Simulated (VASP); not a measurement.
# Sn3Ge5Te8 (R-3m) in VASP: band structure with PBEsol

Aim: the band structure of Sn3Ge5Te8 with PBEsol.

Everything below comes from runs of VASP 6.6.1. Logs are shortened: lines on timing, memory, paths and dates and some standing lists are left out, and cuts for length are marked.

## (1) The crystal as given

It takes space group R-3m (No. 166, trigonal). Conventional cell: a = 8.554 Å, b = 8.554 Å, c = 20.976 Å, α = 90.00°, β = 90.00°, γ = 120.00°. Around Ge (site symmetry 2/m) lie 6 Te at 2.95 Å. Around Ge (site symmetry -3m) lie 6 Te at 3.03 Å. Ge (site symmetry -3m) has 6 Te at 3.03 Å as nearest neighbours. Sn (site symmetry 2/m) is surrounded by 6 Te at 3.10 Å. Te (site symmetry m) has 4 Ge at 2.95 to 3.03 Å and 2 Sn at 3.10 Å as nearest neighbours. Around Te (site symmetry 3m) lie 3 Ge at 2.95 Å and 3 Sn at 3.10 Å.

The cell was built by a generator and needn't be a form met in nature.

## (2) Band structure, PBEsol

File INCAR:

```
  ALGO = Normal
  EDIFF = 1E-7
  ENCUT = 520
  GGA = PS
  ICORELEVEL = 1
  ISIF = 2
  ISMEAR = 0
  KPAR = 4
  LASPH = True
  LCHARG = False
  LREAL = False
  LWAVE = False
  NBANDS = 94
  NELM = 80
  PREC = Accurate
  SIGMA = 0.03
```

File KPOINTS:

```
k-points
0
Gamma
  6 6 5
```

File POSCAR:

```
Sn3Ge5Te8                               
1.0
   -6.0483982274      6.0483982274     -0.0000000000
   -6.0483982274     -0.0000000000      6.0483982274
    0.0046207648      6.0530189921      6.0530189921
  Ge              Sn              Te            
     5     3     8
Direct
     1.0000000000000000    1.0000000000000000    0.0000000000000000
     0.5000000000000000    1.0000000000000000    0.0000000000000000
     1.0000000000000000    0.5000000000000000    0.0000000000000000
     1.0000000000000000    1.0000000000000000    0.5000000000000000
     0.5000000000000000    0.5000000000000000    0.0000000000000000
     0.5000000000000000    1.0000000000000000    0.5000000000000000
     1.0000000000000000    0.5000000000000000    0.5000000000000000
     0.5000000000000000    0.5000000000000000    0.5000000000000000
     0.7500077791362871    0.7500077791362871    0.7621070222396128
     0.2378774194878131    0.7500077791362871    0.7621070222396128
     0.7500077791362871    0.2378774194878131    0.7621070222396128
     0.7560883344003539    0.7560883344003539    0.2317349967989312
     0.2439116655996461    0.2439116655996461    0.7682650032010688
     0.2499922208637129    0.7621225805121870    0.2378929777603872
     0.7621225805121870    0.2499922208637129    0.2378929777603872
     0.2499922208637129    0.2499922208637129    0.2378929777603872
```

File KPOINTS_OPT:

```
explicit points
6
Reciprocal
 0.0000000000  0.0000000000  0.0000000000 1
 0.3750000000  0.3750000000  0.7500000000 1
 0.5000000000  0.5000000000  0.5000000000 1
 0.6250000000  0.2500000000  0.6250000000 1
 0.5000000000  0.2500000000  0.7500000000 1
 0.5000000000  0.0000000000  0.5000000000 1
```

Potentials or basis: VASP PAW PBE potentials, release 64 (Ge_d, Sn_d, Te).

On the command line:

```
$ cat potpaw_PBE.64/Ge_d/POTCAR potpaw_PBE.64/Sn_d/POTCAR potpaw_PBE.64/Te/POTCAR > POTCAR
$ mpirun -np 4 vasp_std > vasp.out
```

OUTCAR:

```text
EDIFF = 1E-7
   ENCUT = 520
   GGA = PS
   ISIF = 2
   ISMEAR = 0
   LASPH = True
   LREAL = False
   NELM = 80
   PREC = Accurate

 ion  position               nearest neighbor table
   1  0.000  0.000  0.000-  10 2.95  11 2.95  14 2.95  15 2.95  12 2.95  13 2.95
   2  0.500  0.000  0.000-   9 2.95  16 2.95  14 2.95  11 2.95  12 2.95  13 2.95
   3  0.000  0.500  0.000-   9 2.95  16 2.95  15 2.95  10 2.95  12 2.95  13 2.95
   4  0.000  0.000  0.500-  10 3.03  11 3.03  14 3.03  15 3.03   9 3.03  16 3.03
   5  0.500  0.500  0.000-  10 3.03  11 3.03  14 3.03  15 3.03   9 3.03  16 3.03
   6  0.500  0.000  0.500-   9 3.10  16 3.10  15 3.10  10 3.10  12 3.10  13 3.10
[... 8 lines left out ...]
  15  0.762  0.250  0.238-   1 2.95   3 2.95   5 3.03   4 3.03   8 3.10   6 3.10
  16  0.250  0.250  0.238-   3 2.95   2 2.95   5 3.03   4 3.03   6 3.10   7 3.10

  LATTYP: Found a trigonal (rhomboedric) cell.
 ALAT       =     8.5602627991
 COS(alpha) =     0.5007632359

  Lattice vectors:

 A1 = (   6.0530189922,   0.0046207647,   6.0530189921)
 A2 = (   6.0530189922,   6.0530189921,   0.0046207647)
 A3 = (   0.0046207648,   6.0530189921,   6.0530189921)

Analysis of symmetry for initial positions (statically):
=====================================================================
 Subroutine PRICEL returns:
 Original cell was already a primitive cell.

 Routine SETGRP: Setting up the symmetry group for a
 trigonal (rhombohedral) supercell.

 Subroutine GETGRP returns: Found 12 space group operations
 (whereof  4 operations were pure point group operations)
 out of a pool of 12 trial point group operations.

The static configuration has the point symmetry C_2h.
 The point group associated with its full space group is D_3d.

Analysis of symmetry for dynamics (positions and initial velocities):
=====================================================================
 Subroutine PRICEL returns:
 Original cell was already a primitive cell.

 Routine SETGRP: Setting up the symmetry group for a
 trigonal (rhombohedral) supercell.

 Subroutine GETGRP returns: Found 12 space group operations
 (whereof  4 operations were pure point group operations)
 out of a pool of 12 trial point group operations.

The dynamic configuration has the point symmetry C_2h.
 The point group associated with its full space group is D_3d.

 Subroutine INISYM returns: Found 12 space group operations
 (whereof  4 operations are pure point group operations),
 and found     1 'primitive' translations

----------------------------------------------------------------------------------------

                                     Primitive cell

  volume of cell :     443.0457

  direct lattice vectors                    reciprocal lattice vectors
    -6.048398227  6.048398227  0.000000000    -0.082634974  0.082698056 -0.082634974
    -6.048398227  0.000000000  6.048398227    -0.082634974 -0.082634974  0.082698056
     0.004620765  6.053018992  6.053018992     0.082571891  0.082571891  0.082571891

  length of vectors
     8.553726804  8.553726804  8.560262799     0.143164402  0.143164402  0.143018711

  position of ions in fractional coordinates (direct lattice)
     0.000000000  0.000000000  0.000000000
     0.500000000  0.000000000  0.000000000
     0.000000000  0.500000000  0.000000000
     1.000000000  1.000000000  0.500000000
     0.500000000  0.500000000  0.000000000
     0.500000000  1.000000000  0.500000000
[... 8 lines left out ...]
     0.762122581  0.249992221  0.237892978
     0.249992221  0.249992221  0.237892978

  ion indices of the primitive-cell ions
   primitive index   ion index
                 1           1
                 2           2
                 3           3
                 4           4
                 5           5
                 6           6
[... 8 lines left out ...]
                15          15
                16          16

----------------------------------------------------------------------------------------

 KPOINTS: k-points

Automatic generation of k-mesh.
 Grid dimensions read from file:
 generate k-points for:    6    6    5

[... 25 lines left out ...]
|        The reciprocal lattice is rhombohedral (trigonal),                   |
|        whereas your k-lattice is base-centered monoclinic.                  |
|                                                                             |
|     Results are often still useful ...                                      |
|                                                                             |
 -----------------------------------------------------------------------------

 WARNING: IBZKPT: internal override: KBLOWUP is changed to .FALSE.
      ... skipping the blow-up phase ...

 Subroutine IBZKPT returns following result:
 ===========================================

 Found     55 irreducible k-points:

 Following reciprocal coordinates:
            Coordinates               Weight
  0.000000  0.000000  0.000000      1.000000
  0.166667  0.000000 -0.000000      4.000000
  0.333333  0.000000  0.000000      4.000000
  0.500000  0.000000  0.000000      2.000000
  0.166667  0.166667 -0.000000      2.000000
  0.333333  0.166667  0.000000      4.000000
[... 16 lines left out ...]
 -0.333333  0.166667  0.200000      4.000000
 -0.166667  0.166667  0.200000      4.000000
 [... further k-points ...]
   k-points           NKPTS =     55   k-points in BZ     NKDIM =     55   number of bands    NBANDS=     94
   number of dos      NEDOS =    301   number of ions     NIONS =     16
   total plane-waves  NPLWV = 262144
   dimension x,y,z NGX =    64 NGY =   64 NGZ =   64
   dimension x,y,z NGXF=   128 NGYF=  128 NGZF=  128
   ions per type =               5   3   8
   NGX,Y,Z   is equivalent  to a cutoff of  12.44, 12.44, 12.43 a.u.
   NGXF,Y,Z  is equivalent  to a cutoff of  24.88, 24.88, 24.86 a.u.
 SYSTEM =  unknown system
   PREC   = accura    normal or accurate (medium, high low for compatibility)
   ISTART =      0    job   : 0-new  1-cont  2-samecut
   ICHARG =      2    charge: 1-file 2-atom 10-const
   ISPIN  =      1    spin polarized calculation?
   LNONCOLLINEAR =      F non collinear calculations
   LSORBIT =      F    spin-orbit coupling
   LASPH  =      T    aspherical Exc in radial PAW
   ENCUT  =  520.0 eV  38.22 Ry    6.18 a.u.  15.90 15.90 15.92*2*pi/ulx,y,z
   NELM   =     80;   NELMIN=  2; NELMDL= -5     # of ELM steps
   EDIFF  = 0.1E-06   stopping-criterion for ELM
   LREAL  =      F    real-space projection
   EDIFFG = 0.1E-05   stopping-criterion for IOM
   NSW    =      0    number of steps for IOM
   IBRION =     -1    ionic relax: 0-MD 1-quasi-New 2-CG
   NFREE  =      0    steps in history (QN), initial steepest desc. (CG)
   ISIF   =      2    stress and relaxation
   ISYM   =      2    0-nonsym 1-usesym 2-fastsym
   POTIM  = 0.5000    time-step for ionic-motion
   TEBEG  =    0.0;   TEEND  =   0.0 temperature during run
   PSTRESS=    0.0 pullay stress
   NELECT =     160.0000    total number of electrons
   NUPDOWN=      -1.0000    fix difference up-down
   EMIN   =  10.00;   EMAX   =-10.00  energy-range for DOS
   EFERMI =   0.00;   METHOD = LEGACY
   ISMEAR =     0;   SIGMA  =   0.03  broadening in eV -4-tet -1-fermi 0-gaus
   EFERMI_NEDOS =   21; number of points for ismear=-14 and -15
   IALGO  =     38    algorithm
   IMIX   =      4    mixing-type and parameters
     AMIX     =   0.40;   BMIX     =  1.00
     AMIX_MAG =   1.60;   BMIX_MAG =  1.00
  volume/ion in A,a.u.               =      27.69       186.86
  Fermi-wavevector in a.u.,A,eV,Ry     =   1.165821  2.203083 18.492213  1.359139
  Thomas-Fermi vector in A             =   2.302342
   LORBIT       =      0    0 simple, 1 ext, 2 COOP (PROOUT), +10 PAW based schemes
   GGA     = PS    functional components
   LHFCALC =     F    Hartree Fock is set to
   AEXX    =    0.0000 exact exchange contribution
   IVDW    =     0    specifies the selected vdW correction
   LEPSILON=     F    determine dielectric tensor
   LRPA    =     F    only Hartree local field effects (RPA)
 non-spin polarized calculation
 Gauss-broadening in eV      SIGMA  =   0.03
  energy-cutoff  :      520.00
  volume of cell :      443.05
 maximum number of plane-waves:     11953
   NGX = 31   NGY = 31   NGZ = 31

 number of electron     160.0000038 magnetization

 Free energy of the ion-electron system (eV)
  ---------------------------------------------------
  ext. energy  EPLUGINS =         0.00000000
  ---------------------------------------------------
  free energy    TOTEN  =       -68.04070627 eV

  energy without entropy =      -68.04042273  energy(sigma->0) =      -68.04056450

 the core state eigenenergies are
   1-  1s -10948.8721  2s  -1360.5993  2p  -1187.4753  3s   -157.4474  3p   -104.5768

   2-  1s -10948.8721  2s  -1360.5993  2p  -1187.4753  3s   -157.4474  3p   -104.5768

   3-  1s -10948.8721  2s  -1360.5993  2p  -1187.4753  3s   -157.4474  3p   -104.5768
[... 13 lines left out ...]
  10-  1s -31609.5758  2s  -4837.1402  2p  -4340.5380  3s   -953.3486  3p   -792.0066
       3d   -548.2568  4s   -152.8434  4p   -102.8820  4d    -30.2039
  11-  1s -31609.5758  2s  -4837.1402  2p  -4340.5380  3s   -953.3486  3p   -792.0066
       3d   -548.2568  4s   -152.8434  4p   -102.8820  4d    -30.2039
  12-  1s -31609.5563  2s  -4837.1252  2p  -4340.5224  3s   -953.3414  3p   -791.9992
       3d   -548.2486  4s   -152.8495  4p   -102.8897  4d    -30.2168
  13-  1s -31609.5563  2s  -4837.1252  2p  -4340.5224  3s   -953.3414  3p   -791.9992
       3d   -548.2486  4s   -152.8495  4p   -102.8897  4d    -30.2168
  14-  1s -31609.5758  2s  -4837.1402  2p  -4340.5380  3s   -953.3486  3p   -792.0066
       3d   -548.2568  4s   -152.8434  4p   -102.8820  4d    -30.2039
  15-  1s -31609.5758  2s  -4837.1402  2p  -4340.5380  3s   -953.3486  3p   -792.0066
       3d   -548.2568  4s   -152.8434  4p   -102.8820  4d    -30.2039
  16-  1s -31609.5758  2s  -4837.1402  2p  -4340.5380  3s   -953.3486  3p   -792.0066
       3d   -548.2568  4s   -152.8434  4p   -102.8820  4d    -30.2039

 E-fermi :   6.8079     XC(G=0):  -9.9794

 val. band max:        6.7903561986   @ k =   0.0000   0.0000   0.0000
 cond. band min:       6.8099867381   @ k =   0.0000   0.0000   0.0000
 fundamental gap:      0.0196305395
 Fermi energy:         6.8079443085

 k-point     1 :       0.0000    0.0000    0.0000
  band No.  band energies     occupation
      1     -18.3636      2.00000
      2     -18.3636      2.00000
      3     -18.3634      2.00000
      4     -18.3634      2.00000
      5     -18.3577      2.00000
      6     -18.3574      2.00000
[... 2269 lines left out ...]
     91       9.4299      0.00000
     92       9.5748      0.00000

 [... further k-points ...]

 [bands above 92 left out]

------------------------ aborting loop because EDIFF is reached ----------------------------------------

  FORCE on cell =-STRESS in cart. coord.  units (eV):
  Direction    XX          YY          ZZ          XY          YZ          ZX
  --------------------------------------------------------------------------------------
  -------------------------------------------------------------------------------------
  Total       -0.0339566     -0.0339566     -0.0339566      0.0469847      0.0469847      0.0469847
  in kB       -0.1227967     -0.1227967     -0.1227967      0.1699099      0.1699099      0.1699099
  external PRESSURE =      -0.1227967 kB  Pullay stress =       0.0000000 kB

 VOLUME and BASIS-vectors are now :
 -----------------------------------------------------------------------------
  energy-cutoff  :      520.00
  volume of cell :      443.05
      direct lattice vectors                 reciprocal lattice vectors
    -6.048398227  6.048398227  0.000000000    -0.082634974  0.082698056 -0.082634974
    -6.048398227  0.000000000  6.048398227    -0.082634974 -0.082634974  0.082698056
     0.004620765  6.053018992  6.053018992     0.082571891  0.082571891  0.082571891

 POSITION                                       TOTAL-FORCE (eV/Angst)
 -----------------------------------------------------------------------------------
      0.00000      0.00000      0.00000         0.000000      0.000000     -0.000000
     -3.02420      3.02420      0.00000        -0.000000      0.000000     -0.000000
     -3.02420      0.00000      3.02420         0.000000      0.000000     -0.000000
      0.00231      3.02651      3.02651         0.000000      0.000000     -0.000000
     -6.04840      3.02420      3.02420         0.000000      0.000000     -0.000000
     -3.02189      6.05071      3.02651        -0.000000      0.000000     -0.000000
[... 8 lines left out ...]
     -6.12057      6.04959      2.95202        -0.000473     -0.000107     -0.000473
     -3.02301      2.95202      2.95202        -0.000107     -0.000473     -0.000473
 -----------------------------------------------------------------------------------
    total drift:                               -0.000000      0.000000      0.000000

  FREE ENERGIE OF THE ION-ELECTRON SYSTEM (eV)
  ---------------------------------------------------
  free  energy   TOTEN  =       -68.0407062663 eV

  energy  without entropy=      -68.0404227314  energy(sigma->0) =      -68.04056450
```

It took 13 min on 4 MPI ranks of Intel Xeon Platinum 8488C (Sapphire Rapids), shared host; peak memory 2.5 GiB.

Results:

```yaml
Free_energy: -68.0407 eV
Pressure: 0.0 GPa
Largest_force: 0.005 eV/Å
Band_gap_on_the_k_mesh: 0.02 eV, direct
Band_gap_along_the_path: 0.02 eV, direct
```

Forces on the atoms (eV/Å):
```
Ge   0.000  0.000  0.000
Ge   0.000  0.000  0.000
Ge   0.000  0.000  0.000
Ge   0.000  0.000  0.000
Ge   0.000  0.000  0.000
Sn   0.000  0.000  0.000
Sn   0.000  0.000  0.000
Sn   0.000  0.000  0.000
Te   0.000  0.000  0.000
Te   0.000  0.000  0.000
Te   0.000  0.000  0.000
Te  -0.003 -0.003 -0.003
Te   0.003  0.003  0.003
Te   0.000  0.000  0.000
Te   0.000  0.000  0.000
Te   0.000  0.000  0.000
```

Core levels (eV, on the scale of the bands):
```
atom                                                                                     levels
1 Ge                                  1s -10948.9, 2s -1360.6, 2p -1187.5, 3s -157.4, 3p -104.6
2 Ge                                  1s -10948.9, 2s -1360.6, 2p -1187.5, 3s -157.4, 3p -104.6
3 Ge                                  1s -10948.9, 2s -1360.6, 2p -1187.5, 3s -157.4, 3p -104.6
4 Ge                                  1s -10949.0, 2s -1360.7, 2p -1187.6, 3s -157.6, 3p -104.7
5 Ge                                  1s -10949.0, 2s -1360.7, 2p -1187.6, 3s -157.6, 3p -104.7
6 Sn  1s -28996.5, 2s -4368.0, 2p -3919.6, 3s -834.2, 3p -687.7, 3d -462.5, 4s -123.0, 4p -78.8
```

Caveat: the PAW data sets were made with another functional, which shifts forces and pressure a little; spin-orbit coupling is left out, which moves the levels of the heavy elements.
